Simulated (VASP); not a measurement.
These are PBE GGA, VASP's PBE PAW potentials (set 64) (plane waves; VASP) values and carry that method's errors.

Input for VASP

POSCAR:
```
ZrCu
1
    3.2526600000     0.0000000000     0.0000000000
    0.0000000000     3.2526600000     0.0000000000
    0.0000000000     0.0000000000     3.2526600000
Zr Cu
1 1
Direct
  0.5000000000   0.5000000000   0.5000000000
  0.0000000000   0.0000000000   0.0000000000
```

**INCAR**
```
SYSTEM  =  ZrCu
PREC  =  Normal; ENCUT  =  400; LREAL  =  F
LASPH  =  T
EDIFF  =  1E-6; NELM  =  100; ALGO  =  Normal
LMAXMIX  =  4
ISMEAR  =  1; SIGMA  =  0.1
GGA  =  PE
ISIF  =  2
LWAVE  =  F; LCHARG  =  F
```

**KPOINTS**
```
Automatic mesh
0
G
  10 10 10
```

POTCAR, in this order: Zr_sv Cu (PBE.64 set). Program: vasp_std.

What VASP printed:

### OSZICAR
```
       N       E                     dE             d eps       ncg     rms          rms(c)
DAV:   1     0.165047697437E+03    0.16505E+03   -0.10350E+04  1727   0.164E+03
DAV:   2    -0.368555843281E+01   -0.16873E+03   -0.16545E+03  1906   0.375E+02
DAV:   3    -0.139528936783E+02   -0.10267E+02   -0.10115E+02  2962   0.887E+01
DAV:   4    -0.142672627107E+02   -0.31437E+00   -0.31401E+00  2043   0.123E+01
DAV:   5    -0.142868971409E+02   -0.19634E-01   -0.19630E-01  2731   0.289E+00    0.168E+01
DAV:   6    -0.154191497214E+02   -0.11323E+01   -0.45470E+01  1739   0.162E+02    0.102E+01
DAV:   7    -0.125371083090E+02    0.28820E+01   -0.97387E+00  1813   0.632E+01    0.343E+00
DAV:   8    -0.127432391441E+02   -0.20613E+00   -0.29257E+00  2939   0.324E+01    0.465E+00
DAV:   9    -0.124720184064E+02    0.27122E+00   -0.12362E+00  2449   0.248E+01    0.650E-01
DAV:  10    -0.124795904480E+02   -0.75720E-02   -0.67551E-02  2533   0.343E+00    0.624E-01
DAV:  11    -0.124770346635E+02    0.25558E-02   -0.14903E-02  1890   0.276E+00    0.123E-01
DAV:  12    -0.124769817795E+02    0.52884E-04   -0.66745E-04  2743   0.299E-01    0.450E-02
DAV:  13    -0.124769688006E+02    0.12979E-04   -0.34452E-05  2756   0.109E-01    0.234E-02
DAV:  14    -0.124769589558E+02    0.98448E-05   -0.26505E-05  2644   0.115E-01    0.585E-03
DAV:  15    -0.124769588544E+02    0.10144E-06   -0.15639E-06  1160   0.160E-02
   1 F= -.12476959E+02 E0= -.12477350E+02  d E =0.117350E-02
```

OUTCAR:
```
------------------------ aborting loop because EDIFF is reached ----------------------------------------
  FORCE on cell =-STRESS in cart. coord.  units (eV):
  Direction    XX          YY          ZZ          XY          YZ          ZX
  --------------------------------------------------------------------------------------
  Total        0.4091976      0.4091976      0.4091976      0.0000000     -0.0000000      0.0000000
  in kB       19.0514346     19.0514346     19.0514346      0.0000000     -0.0000000      0.0000000
  external PRESSURE =      19.0514346 kB  Pullay stress =       0.0000000 kB
  volume of cell :       34.41
      direct lattice vectors                 reciprocal lattice vectors
     3.252660000  0.000000000  0.000000000     0.307440679  0.000000000  0.000000000
     0.000000000  3.252660000  0.000000000     0.000000000  0.307440679  0.000000000
     0.000000000  0.000000000  3.252660000     0.000000000  0.000000000  0.307440679
 POSITION                                       TOTAL-FORCE (eV/Angst)
 -----------------------------------------------------------------------------------
      1.62633      1.62633      1.62633         0.000000      0.000000      0.000000
      0.00000      0.00000      0.00000         0.000000      0.000000      0.000000
 -----------------------------------------------------------------------------------
    total drift:                                0.000000      0.000000      0.000000
  FREE ENERGIE OF THE ION-ELECTRON SYSTEM (eV)
  ---------------------------------------------------
  free  energy   TOTEN  =       -12.4769588544 eV

  energy  without entropy=      -12.4781323564  energy(sigma->0) =      -12.47735002
```
(Selected blocks of OUTCAR.)

The structure comes from a computed database's ZrCu entry (Pm-3m); how it stands against other phases isn't given here. The cell was not relaxed at this level. The run is one of a series of settings (PREC = Normal against the base run), some of them coarse on purpose. The electron count is odd and the run is not spin-polarised, which forces a metal.
